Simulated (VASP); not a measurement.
# HfSiSe (P1) in VASP: single point with PBE

Aim: the single point of HfSiSe with PBE.

All numbers are computed with VASP 6.6.1; they aren't measurements. Logs are shortened: lines on timing, memory, paths and dates and some standing lists are left out, and cuts for length are marked.

## Step 1: The cell of the first run

The typed cell holds 6 atoms: a = 3.593 Å, b = 3.581 Å, c = 8.328 Å, α = 89.96°, β = 89.83°, γ = 89.38°.

## Step 2: Single point, PBE

Contents of INCAR:

```
SYSTEM = HfSiSe
PREC     = Accurate       ! precision mode
ENCUT    = 520            ! plane-wave cutoff, eV
EDIFF    = 1E-6           ! SCF threshold, eV
ISMEAR   = -1             ! smearing method
SIGMA    = 0.1            ! smearing width, eV
LREAL    = .False.        ! projectors in reciprocal space
LASPH    = .True.         ! aspherical terms in the spheres
NELM     = 100            ! most SCF steps
ALGO     = Normal         ! electronic algorithm
ISIF     = 2              ! what is computed and relaxed
LWAVE    = .False.        ! write WAVECAR
LCHARG   = .False.        ! write CHGCAR
GGA      = PE             ! functional
NBANDS   = 29             ! bands
```

Contents of KPOINTS:

```
Automatic mesh
0
Gamma
  4 4 2
  0 0 0
```

Contents of POSCAR:

```
HfSiSe
1.0
    3.5924550000      0.0192640000      0.0054650000
    0.0192640000      3.5812180000      0.0012470000
    0.0125270000      0.0028590000      8.3276220000
Hf Si Se
2 2 2
Direct
    0.0015396705      0.4946222300      0.2613874395
    0.4833577354      0.0155743132      0.7550142200
    0.9877794256      1.0884733393      0.0101790714
    0.4420069688      0.4905784780     -0.0050011059
    0.9758310541      0.5109648465      0.6226250315
    0.4866372363      1.0054640988      0.3824033696
```

Potentials or basis: VASP PAW PBE potentials, release 64 (Hf_pv, Si, Se).

Started as:

```
> cat potpaw_PBE.64/Hf_pv/POTCAR potpaw_PBE.64/Si/POTCAR potpaw_PBE.64/Se/POTCAR > POTCAR
> mpirun -np 1 vasp_std > vasp.out
```

OUTCAR:

```text
SYSTEM = HfSiSe
   PREC = Accurate
   ENCUT = 520
   EDIFF = 1E-6
   ISMEAR = -1
   LREAL = .False.
   LASPH = .True.
   NELM = 100
   ISIF = 2
   GGA = PE

 ion  position               nearest neighbor table
   1  0.002  0.495  0.261-   3 2.55   6 2.66   4 2.72   6 2.74   6 2.75   6 2.78   3 2.98   4 3.00
                             5 3.01
   2  0.483  0.016  0.755-   4 2.63   5 2.74   5 2.75   4 2.75   5 2.76   3 2.78   5 2.81   3 2.81
                             6 3.10
   3  0.988  0.088  0.010-   4 2.19   4 2.42   1 2.55   4 2.68   2 2.78   2 2.81   4 2.92   1 2.98

   4  0.442  0.491  0.995-   3 2.19   3 2.42   2 2.63   3 2.68   1 2.72   2 2.75   3 2.92   1 3.00

   5  0.976  0.511  0.623-   2 2.74   2 2.75   2 2.76   2 2.81   1 3.01
   6  0.487  0.005  0.382-   1 2.66   1 2.74   1 2.75   1 2.78   2 3.10

  LATTYP: Found a triclinic cell.
 ALAT       =     3.5925108065
 B/A-ratio  =     0.9968710525
 C/A-ratio  =     2.3180534065
 COS(alpha) =     0.0006996016
 COS(beta)  =     0.0030273051
 COS(gamma) =     0.0107417319

  Lattice vectors:

 A1 = (   3.5924550000,   0.0192640000,   0.0054650000)
 A2 = (   0.0192640000,   3.5812180000,   0.0012470000)
 A3 = (   0.0125270000,   0.0028590000,   8.3276220000)

Analysis of symmetry for initial positions (statically):
=====================================================================
 Subroutine PRICEL returns:
 Original cell was already a primitive cell.

 Routine SETGRP: Setting up the symmetry group for a
 triclinic supercell.

 Subroutine GETGRP returns: Found  1 space group operations
 (whereof  1 operations were pure point group operations)
 out of a pool of  2 trial point group operations.

The static configuration has the point symmetry C_1 .

Analysis of symmetry for dynamics (positions and initial velocities):
=====================================================================
 Subroutine PRICEL returns:
 Original cell was already a primitive cell.

 Routine SETGRP: Setting up the symmetry group for a
 triclinic supercell.

 Subroutine GETGRP returns: Found  1 space group operations
 (whereof  1 operations were pure point group operations)
 out of a pool of  2 trial point group operations.

The dynamic configuration has the point symmetry C_1 .

 Subroutine INISYM returns: Found  1 space group operations
 (whereof  1 operations are pure point group operations),
 and found     1 'primitive' translations

[... 96 lines left out ...]
   NELM   =    100;   NELMIN=  2; NELMDL= -5     # of ELM steps
   EDIFF  = 0.1E-05   stopping-criterion for ELM
   LREAL  =      F    real-space projection
   EDIFFG = 0.1E-04   stopping-criterion for IOM
   NSW    =      0    number of steps for IOM
   IBRION =     -1    ionic relax: 0-MD 1-quasi-New 2-CG
   NFREE  =      0    steps in history (QN), initial steepest desc. (CG)
   ISIF   =      2    stress and relaxation
   ISYM   =      2    0-nonsym 1-usesym 2-fastsym
   POTIM  = 0.5000    time-step for ionic-motion
   TEBEG  =    0.0;   TEEND  =   0.0 temperature during run
   PSTRESS=    0.0 pullay stress
   NELECT =      40.0000    total number of electrons
   NUPDOWN=      -1.0000    fix difference up-down
   EMIN   =  10.00;   EMAX   =-10.00  energy-range for DOS
   EFERMI =   0.00;   METHOD = LEGACY
   ISMEAR =    -1;   SIGMA  =   0.10  broadening in eV -4-tet -1-fermi 0-gaus
   EFERMI_NEDOS =   21; number of points for ismear=-14 and -15
   IALGO  =     38    algorithm
   IMIX   =      4    mixing-type and parameters
     AMIX     =   0.40;   BMIX     =  1.00
     AMIX_MAG =   1.60;   BMIX_MAG =  1.00
  volume/ion in A,a.u.               =      17.86       120.50
  Fermi-wavevector in a.u.,A,eV,Ry     =   1.178831  2.227668 18.907243  1.389643
  Thomas-Fermi vector in A             =   2.315153
   LORBIT       =      0    0 simple, 1 ext, 2 COOP (PROOUT), +10 PAW based schemes
   GGA     = PE    functional components
   LHFCALC =     F    Hartree Fock is set to
   AEXX    =    0.0000 exact exchange contribution
   IVDW    =     0    specifies the selected vdW correction
   LEPSILON=     F    determine dielectric tensor
   LRPA    =     F    only Hartree local field effects (RPA)
 non-spin polarized calculation
  energy-cutoff  :      520.00
  volume of cell :      107.13
 maximum number of plane-waves:      2911
 NGX is ok and might be reduce to    28
   NGX = 13   NGY = 13   NGZ = 31

 number of electron      40.0000002 magnetization

 Free energy of the ion-electron system (eV)
  ---------------------------------------------------
  ext. energy  EPLUGINS =         0.00000000
  ---------------------------------------------------
  free energy    TOTEN  =       -42.96868430 eV

  energy without entropy =      -42.93772068  energy(sigma->0) =      -42.95320249

 E-fermi :   7.2807     XC(G=0): -11.1892

 val. band max:        7.2467876852   @ k =   0.2500   0.0000   0.5000
 cond. band min:       7.2903453523   @ k =   0.0000   0.2500   0.5000
 fundamental gap:      0.0435576670
 Fermi energy:         7.2807019923

 k-point     1 :       0.0000    0.0000    0.0000
  band No.  band energies     occupation
      1     -23.9698      2.00000
      2     -23.9074      2.00000
      3     -23.8951      2.00000
      4     -23.8910      2.00000
      5     -23.8427      2.00000
      6     -23.8232      2.00000
[... 629 lines left out ...]
     28      11.3845      0.00000
     29      12.8131      0.00000

------------------------ aborting loop because EDIFF is reached ----------------------------------------

  FORCE on cell =-STRESS in cart. coord.  units (eV):
  Direction    XX          YY          ZZ          XY          YZ          ZX
  --------------------------------------------------------------------------------------
  -------------------------------------------------------------------------------------
  Total        3.7796554      5.1472841      3.2022690      1.3669777      1.2899883     -0.6261678
  in kB       56.5240487     76.9766830     47.8893419     20.4428987     19.2915367     -9.3642242
  external PRESSURE =      60.4633579 kB  Pullay stress =       0.0000000 kB

 VOLUME and BASIS-vectors are now :
 -----------------------------------------------------------------------------
  energy-cutoff  :      520.00
  volume of cell :      107.13
      direct lattice vectors                 reciprocal lattice vectors
     3.592455000  0.019264000  0.005465000     0.278369841 -0.001497255 -0.000418230
     0.019264000  3.581218000  0.001247000    -0.001497255  0.279242693 -0.000093616
     0.012527000  0.002859000  8.327622000    -0.000182456 -0.000040832  0.120082588

 POSITION                                       TOTAL-FORCE (eV/Angst)
 -----------------------------------------------------------------------------------
      0.01833      1.77213      2.17736        -0.769577      1.251945      0.157662
      1.74620      0.06724      6.29013        -0.248695     -0.242701     -0.643836
      3.55039      0.33590      0.09028        -1.325001     -2.944836     -0.701191
      1.60981      1.76823      8.28900         1.792789      2.117063      0.735790
      3.52327      1.85046      5.19096         0.270436      0.043420      0.309032
      1.75312      0.03004      3.18718         0.280048     -0.224891      0.142544
 -----------------------------------------------------------------------------------
    total drift:                               -0.000273      0.000195      0.000529

  FREE ENERGIE OF THE ION-ELECTRON SYSTEM (eV)
  ---------------------------------------------------
  free  energy   TOTEN  =       -42.9686843007 eV

  energy  without entropy=      -42.9377206824  energy(sigma->0) =      -42.95320249
```

stdout:

```text
POSCAR found type information on POSCAR HfSiSe
 POSCAR found :  3 types and       6 ions
 scaLAPACK will be used
 LDA part: xc-table for (Slater+PW92), standard interpolation
 POSCAR, INCAR and KPOINTS ok, starting setup
 FFT: planning ... GRIDC
 FFT: planning ... GRID_SOFT
 FFT: planning ... GRID
 WAVECAR not read
 entering main loop
```

It took 51 s on 1 thread of Intel Xeon Platinum 8488C (Sapphire Rapids), shared host; peak memory 0.24 GiB.

Results:

| Property | Result |
| --- | --- |
| Free energy | -42.9687 eV |
| Pressure | 6.0 GPa |
| Largest force | 3.304 eV/Å |
| Band gap on the k mesh | zero (bands 20 and 21 overlap by 0.68 eV) |

Forces on the atoms (eV/Å):
```
Hf  -0.770  1.252  0.158
Hf  -0.249 -0.243 -0.644
Si  -1.325 -2.945 -0.701
Si   1.793  2.117  0.736
Se   0.270  0.043  0.309
Se   0.280 -0.225  0.143
```

Stress tensor (GPa, compression positive):
```
 5.65  2.04 -0.94
 2.04  7.70  1.93
-0.94  1.93  4.79
```

Caveat: the k points lie up to 0.44 Å⁻¹ apart, too coarse for converged energies and pressures of a metal; spin-orbit coupling is left out, which moves the levels of the heavy elements; forces of over 1 eV/Å act on the atoms, so gaps and moduli don't describe the material at rest.

The gap in the log of VASP goes by the Fermi energy; the results here count the filled bands.